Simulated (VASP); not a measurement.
Method: PBE GGA with spin-orbit coupling, VASP's PBE PAW potentials (set 64) (plane waves; VASP 6.6.1).

VASP ran on this input.

INCAR:
```
# general
SYSTEM     = CeO2
PREC       = Accurate
ENCUT      = 500
LREAL      = F
LASPH      = T   # aspherical one-centre terms

# electronic loop
EDIFF      = 1E-6   # SCF stop (eV)
NELM       = 100   # most electronic steps
ALGO       = Normal   # blocked Davidson
LMAXMIX    = 6

# smearing
ISMEAR     = 0   # Gaussian
SIGMA      = 0.05   # width (eV)

# functional
GGA        = PE
GGA_COMPAT = F

# spin
MAGMOM     = 0 0 0 0 0 0 0 0 0
LSORBIT    = T

# output
LWAVE      = T
LCHARG     = F
```

### KPOINTS
```
Automatic mesh
0
Gamma
6 6 6
0 0 0
```

**POSCAR**
```
CeO2
3.8625540
  0.0000000000   0.7071068673   0.7071068673
  0.7071068673   0.0000000000   0.7071068673
  0.7071068673   0.7071068673   0.0000000000
Ce O
1 2
Direct
  0.0000000000   0.0000000000   0.0000000000
  0.2500000000   0.2500000000   0.2500000000
  0.7500000000   0.7500000000   0.7500000000
```

POTCAR, in this order: Ce O (PBE.64 set). Program: vasp_ncl.

The run wrote:

**OSZICAR**
```
       N       E                     dE             d eps       ncg     rms          rms(c)
DAV:   1     0.277677283927E+03    0.27768E+03   -0.10430E+04  1024   0.192E+03
DAV:   2     0.505297124059E+02   -0.22715E+03   -0.19972E+03  1144   0.366E+02
DAV:   3    -0.243453917057E+02   -0.74875E+02   -0.71825E+02  1384   0.186E+02
DAV:   4    -0.316352132603E+02   -0.72898E+01   -0.72267E+01  1664   0.607E+01
DAV:   5    -0.321094011088E+02   -0.47419E+00   -0.47361E+00  1704   0.170E+01    0.291E+01
DAV:   6    -0.302414227501E+02    0.18680E+01   -0.79322E+01  1400   0.594E+01    0.305E+01
DAV:   7    -0.286304123960E+02    0.16110E+01   -0.14676E+02  1664   0.134E+02    0.204E+01
DAV:   8    -0.282881624031E+02    0.34225E+00   -0.56348E+00  1496   0.235E+01    0.143E+01
DAV:   9    -0.267345245379E+02    0.15536E+01   -0.53259E+00  1432   0.206E+01    0.289E+00
DAV:  10    -0.266513797591E+02    0.83145E-01   -0.57411E-01  1912   0.683E+00    0.169E+00
DAV:  11    -0.266154663388E+02    0.35913E-01   -0.57534E-02  1480   0.240E+00    0.137E+00
DAV:  12    -0.265859986456E+02    0.29468E-01   -0.50137E-02  1592   0.203E+00    0.972E-01
DAV:  13    -0.265626470325E+02    0.23352E-01   -0.18872E-01  1280   0.480E+00    0.425E-01
DAV:  14    -0.265639809221E+02   -0.13339E-02   -0.14742E-02  1856   0.730E-01    0.203E-01
DAV:  15    -0.265636647537E+02    0.31617E-03   -0.17098E-03  1416   0.368E-01    0.125E-01
DAV:  16    -0.265635104354E+02    0.15432E-03   -0.45465E-04  1640   0.224E-01    0.683E-02
DAV:  17    -0.265633978220E+02    0.11261E-03   -0.67827E-04  1368   0.282E-01    0.254E-02
DAV:  18    -0.265633971287E+02    0.69322E-06   -0.98548E-05  1744   0.625E-02    0.170E-02
DAV:  19    -0.265633975518E+02   -0.42307E-06   -0.17770E-05  1384   0.393E-02    0.517E-03
DAV:  20    -0.265633984323E+02   -0.88049E-06   -0.22831E-06  1080   0.171E-02
   1 F= -.26563398E+02 E0= -.26563398E+02  d E =-.308466E-16  mag=    -0.0000    -0.0000     0.0000
```

File OUTCAR:
```
------------------------ aborting loop because EDIFF is reached ----------------------------------------
  FORCE on cell =-STRESS in cart. coord.  units (eV):
  Direction    XX          YY          ZZ          XY          YZ          ZX
  --------------------------------------------------------------------------------------
  Total        0.0188782      0.0188782      0.0188782      0.0000000     -0.0000000     -0.0000000
  in kB        0.7422694      0.7422694      0.7422694      0.0000000     -0.0000000     -0.0000000
  external PRESSURE =       0.7422694 kB  Pullay stress =       0.0000000 kB
  volume of cell :       40.75
      direct lattice vectors                 reciprocal lattice vectors
     0.000000000  2.731238459  2.731238459    -0.183067135  0.183067135  0.183067135
     2.731238459  0.000000000  2.731238459     0.183067135 -0.183067135  0.183067135
     2.731238459  2.731238459  0.000000000     0.183067135  0.183067135 -0.183067135
 POSITION                                       TOTAL-FORCE (eV/Angst)
 -----------------------------------------------------------------------------------
      0.00000      0.00000      0.00000        -0.000000      0.000000      0.000000
      1.36562      1.36562      1.36562        -0.000000     -0.000000     -0.000000
      4.09686      4.09686      4.09686         0.000000      0.000000      0.000000
 -----------------------------------------------------------------------------------
    total drift:                                0.000000      0.000000      0.000000
  FREE ENERGIE OF THE ION-ELECTRON SYSTEM (eV)
  ---------------------------------------------------
  free  energy   TOTEN  =       -26.5633984323 eV

  energy  without entropy=      -26.5633984323  energy(sigma->0) =      -26.56339843

 Ion:    1  E_soc:     -0.6679727

 Ion:    2  E_soc:     -0.0006750

 Ion:    3  E_soc:     -0.0006750
```
(Selected blocks of OUTCAR.)

**OUTCAR**
```
 val. band max:        4.9500968564   @ k =   0.5000   0.3333   0.1667

 cond. band min:       6.8269436405   @ k =   0.5000   0.0000   0.0000


 Fermi energy:         5.2348477046

 k-point     1 :       0.0000    0.0000    0.0000
  band No.  band energies     occupation
      1     -27.4152      1.00000
      2     -27.4152      1.00000
      3     -11.4445      1.00000
      4     -11.4445      1.00000
      5     -11.2175      1.00000
      6     -11.2175      1.00000
      7     -10.2715      1.00000
      8     -10.2715      1.00000
      9      -8.7503      1.00000
     10      -8.7503      1.00000
     11      -8.7503      1.00000
     12      -8.7503      1.00000
     13       1.3354      1.00000
     14       1.3354      1.00000
     15       1.3354      1.00000
     16       1.3354      1.00000
     17       1.3405      1.00000
     18       1.3405      1.00000
     19       4.4382      1.00000
     20       4.4382      1.00000
     21       4.4961      1.00000
     22       4.4961      1.00000
     23       4.4961      1.00000
     24       4.4961      1.00000
     25       7.1082      0.00000
     26       7.1082      0.00000
     27       7.2290      0.00000
     28       7.2290      0.00000
     29       7.2290      0.00000
     30       7.2290      0.00000
     31       7.5538      0.00000
     32       7.5538      0.00000

 k-point     2 :       0.1667    0.0000    0.0000
  band No.  band energies     occupation
      1     -27.3697      1.00000
      2     -27.3697      1.00000
      3     -12.2793      1.00000
      4     -12.2793      1.00000
      5     -10.8874      1.00000
      6     -10.8874      1.00000
      7     -10.4396      1.00000
      8     -10.4396      1.00000
      9      -8.8162      1.00000
     10      -8.8162      1.00000
     11      -8.2749      1.00000
     12      -8.2749      1.00000
     13       1.5700      1.00000
     14       1.5700      1.00000
     15       1.5749      1.00000
     16       1.5749      1.00000
...
```

The structure comes from a computed database's CeO2 entry (Fm-3m); how it stands against other phases isn't given here. It was relaxed first.
